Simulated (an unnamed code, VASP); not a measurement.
# Si7Ge in two plane-wave programs, part 2 of 2

Aim: how closely do two programs agree when they are given the same cell, functional and k mesh? The cell is invented: Ordered cell of the SiGe line on the Si structure. It may not be a known or stable phase.

VASP 6.6.1 and the unnamed code.

So far. Step 2 (VASP: single point, PBEsol): The run ends at a pressure of -0.03 GPa, with forces up to 0.40 eV/Å. Step 3 (unnamed code: single point, PBEsol): The run ends at a pressure of -0.03 GPa, with forces up to 0.41 eV/Å.

### Step 6. VASP: single point, LDA, volume scaled by 1.015

Level of this step: LDA; plane waves and PAW (Ge_d, Si); invented cell (VASP).

With cell and atoms fixed, the geometry can't cause a difference; cores, projectors, grids and the points listed under the comparison can. The cell compared in this pair holds 162.16 Å³, against 162.80 Å³ for the pair before.

The input asks for a relaxation, which ended at its first step since no free force or stress exceeded the threshold; so it serves as a single point.

The input, INCAR:

```
SYSTEM = Si7Ge
PREC = Accurate
ENCUT = 500
EDIFF = 1E-06
NELM = 100
ISMEAR = 0
SIGMA = 0.03
LREAL = .FALSE.
ALGO = Normal
GGA = CA
NBANDS = 29
LORBIT = 11
LWAVE = .FALSE.
LCHARG = .FALSE.
KPAR = 8
NCORE = 2
IBRION = 2
NSW = 30
ISIF = 4
EDIFFG = -0.01
```

The input, POSCAR:

```
Si7Ge
1.0
    5.4531759870      0.0000000000      0.0000000000
    0.0000000000      5.4531759870      0.0000000000
    0.0000000000      0.0000000000      5.4531759870
Ge Si
1 7
Direct
    0.5000000000      0.0000000000      0.5000000000
    0.2475471977      0.2524528023      0.2475471977
    0.5000000000      0.5000000000      0.0000000000
    0.2475471977      0.7475471977      0.7524528023
    0.0000000000      0.0000000000      0.0000000000
    0.7524528023      0.2524528023      0.7524528023
    0.0000000000      0.5000000000      0.5000000000
    0.7524528023      0.7475471977      0.2475471977
```

The input, KPOINTS:

```
Automatic mesh
0
Gamma
4 4 4
0 0 0
```

PAW data sets: Ge_d and Si (LDA family, release 64).

The run is started by

```console
$ mpirun -np 16 vasp_std
```

Numbers of over 12 decimals in the logs are rounded to 6 here.

What it wrote:

```text
[banner, memory and clock lines left out]
running   16 mpi-ranks, on    1 nodes
[...]
LDA part: xc-table for (Slater(with rela. corr.)+CA(PZ))
 , standard interpolation
 POSCAR, INCAR and KPOINTS ok, starting setup
[...]
entering main loop
       N       E                     dE             d eps       ncg     rms          rms(c)
DAV:   1     0.226487951626E+03    0.22649E+03   -0.17533E+04   729   0.179E+03
DAV:   2    -0.124860372715E+02   -0.23897E+03   -0.22677E+03   614   0.447E+02
DAV:   3    -0.462713367246E+02   -0.33785E+02   -0.33065E+02   710   0.109E+02
DAV:   4    -0.478294053897E+02   -0.15581E+01   -0.15544E+01   769   0.265E+01
[...]
DAV:  11    -0.468545543565E+02    0.73199E-05   -0.30852E-05   737   0.308E-02    0.758E-03
DAV:  12    -0.468545525681E+02    0.17884E-05   -0.53973E-06   712   0.123E-02    0.352E-03
DAV:  13    -0.468545525796E+02   -0.11485E-07   -0.35245E-07   420   0.372E-03
   1 F= -.46854553E+02 E0= -.46854553E+02  d E =-.468546E+02
[...]
reached required accuracy - stopping structural energy minimisation
```

Parts of OUTCAR (step 6):

```text
  Total       -1.3759255     -1.3759255     -1.3759255      0.0000000     -0.0000000     -0.0000000
  in kB      -13.5943037    -13.5943037    -13.5943037      0.0000000     -0.0000000     -0.0000000
  external PRESSURE =     -13.5943037 kB  Pullay stress =       0.0000000 kB

 POSITION                                       TOTAL-FORCE (eV/Angst)
 -----------------------------------------------------------------------------------
      2.72659      0.00000      2.72659        -0.000000      0.000000     -0.000000
      1.34992      1.37667      1.34992         0.000415     -0.000415      0.000415
      2.72659      2.72659      0.00000         0.000000     -0.000000     -0.000000
      1.34992      4.07651      4.10326         0.000415      0.000415     -0.000415
      0.00000      0.00000      0.00000         0.000000     -0.000000     -0.000000
      4.10326      1.37667      4.10326        -0.000415     -0.000415     -0.000415
      0.00000      2.72659      2.72659         0.000000     -0.000000     -0.000000
      4.10326      4.07651      1.34992        -0.000415      0.000415      0.000415
 -----------------------------------------------------------------------------------
    total drift:                               -0.000000     -0.000000     -0.000000

  FREE ENERGIE OF THE ION-ELECTRON SYSTEM (eV)
  ---------------------------------------------------
  free  energy   TOTEN  =       -46.8545525796 eV

  energy  without entropy=      -46.8545525796  energy(sigma->0) =      -46.85455258

 reached required accuracy - stopping structural energy minimisation

[... 1 part as in an earlier step ...]

[... 2 further parts left out ...]
[key lines of the parts left out:]
E-fermi :   5.7980
```

### Step 7. The unnamed code: single point, LDA, volume scaled by 1.015

The same cell, functional (in two slightly different forms), mesh and smearing now go to the unnamed code, which takes its cutoff from its data sets.

The cell is a member of a volume series, scaled by 1.015 from a relaxed one, so a pressure remains.

The input, input.yaml:

```yaml
crystal:
  lattice:
    - [5.45317599, 0.0, 0.0]
    - [0.0, 5.45317599, 0.0]
    - [0.0, 0.0, 5.45317599]
  atoms:
    - { symbol: Ge, position: [0.5, 0.0, 0.5] }
    - { symbol: Si, position: [0.2475472, 0.2524528, 0.2475472] }
    - { symbol: Si, position: [0.5, 0.5, 0.0] }
    - { symbol: Si, position: [0.2475472, 0.7475472, 0.7524528] }
    - { symbol: Si, position: [0.0, 0.0, 0.0] }
    - { symbol: Si, position: [0.7524528, 0.2524528, 0.7524528] }
    - { symbol: Si, position: [0.0, 0.5, 0.5] }
    - { symbol: Si, position: [0.7524528, 0.7475472, 0.2475472] }
hamiltonian:
  xc: lda
  pseudopotentials: { kind: paw }
kpoints:
  mp_grid: { grid: [4, 4, 4] }
scf:
  occupations: { method: gaussian, width: 0.03 }
  n_extra_bands: 6
output:
  forces: true
  stress: true
  eigenvalues: true
```

The run is started by

```console
$ dft run input.yaml --threads 4 --pin off --max-ram 9216MiB --backend cpu --events-out ev --progress --plain --runs-dir out
```

What it wrote:

```text
[...]
Crystal: 8 atoms, lattice volume = 162.162 Å³
Basis set: ecut = 420 eV, 3191 PW (Γ)
Bands: 27, of which v1, the nominal top of the filled ones, is band 21 counted from 1 (20 counted from 0)
Symmetry: 24 space group operations
[...]
k-points: 10 of 64 (time reversal used)
[...]
k-point 0: bands = [... 17 lower, 3.5256, 6.3903, 6.3903, 6.3903, 6.6746, 7.0613, 7.0613, 7.0613, ... 2 higher]
  k-point 1: bands = [... 17 lower, 3.7542, 4.9517, 5.5810, 5.5810, 6.8906, 7.7882, 8.1926, 8.3127, ... 2 higher]
  k-point 2: bands = [... 17 lower, 4.4261, 4.4261, 4.5379, 4.5379, 7.3361, 7.5050, 9.4026, 9.4182, ... 2 higher]
  k-point 9: bands = [... 17 lower, 5.1214, 5.2877, 5.2877, 5.2877, 7.3108, 7.7765, 7.7765, 7.7765, ... 2 higher]
[key lines of the parts left out:]
SCF converged after 7 iterations
Free energy (F): -8476.195291 eV
Fermi energy:    6.534129 eV
P = ⅓ Tr σ = -1.4018 GPa (-14.018 kbar)
```

The job ended after 2.1 s (4 threads of Arm Neoverse N1, shared host; peak memory 0.39 GiB).

The run ends at a pressure of -1.40 GPa, with forces up to 0.0055 eV/Å.

### Step 8. Side by side

What differs besides the data sets and the points named for the pairs above, as far as they apply: the two LDA forms differ slightly; the cutoff is 420 eV in the unnamed code and 500 eV in VASP; VASP's log shows a relativistic correction to its local exchange, the unnamed code's none. Total energies have different zeros and are not compared.

Both answers:

```
              quantity  unnamed  VASP  difference
        pressure (GPa)   -1.40  -1.36       -0.04
gap on the k mesh (eV)   0.284  0.285      -0.001
```

At this near-relaxed geometry the largest component of a force difference is 3 meV/Å. A gap on the mesh is an upper bound, since the band edges may lie between its points. The unnamed code's pressure holds a Pulay correction of 0.04 GPa; VASP's holds none.

### Step 9. Outcome

```json
{
 "r.m.s. force difference (single point, PBEsol)": "4.5 meV/Å",
 "difference in gap on the k mesh (single point, LDA, volume scaled by 1.015)": "-6.1e-4 eV"
}
```

**Reading.** The r.m.s. force difference is 4.5 meV/Å (single point, PBEsol), within the 12 meV/Å picked in this series as the mark of a large difference. Single point, PBEsol, the unnamed code's all-electron LAPW method: the difference in pressure goes from 7.6e-4 to -0.047 GPa; the difference in gap on the k mesh goes from 0.0048 to 0.0085 eV. How closely two codes agree says nothing of how well the functional describes the real material.

[Lines on the potential files, build, host, timing and source positions are cut from VASP's logs without a mark.]

[Logs are printed without paths, hosts, clocks, repeated set-up lines and the standing remarks that a program may print on its own settings, such as how far it seeks lower states.]

[Hosts, paths, dates, database ids (printed as entryN), source tags and the programs' standing remarks are cut or masked in the printed files.]
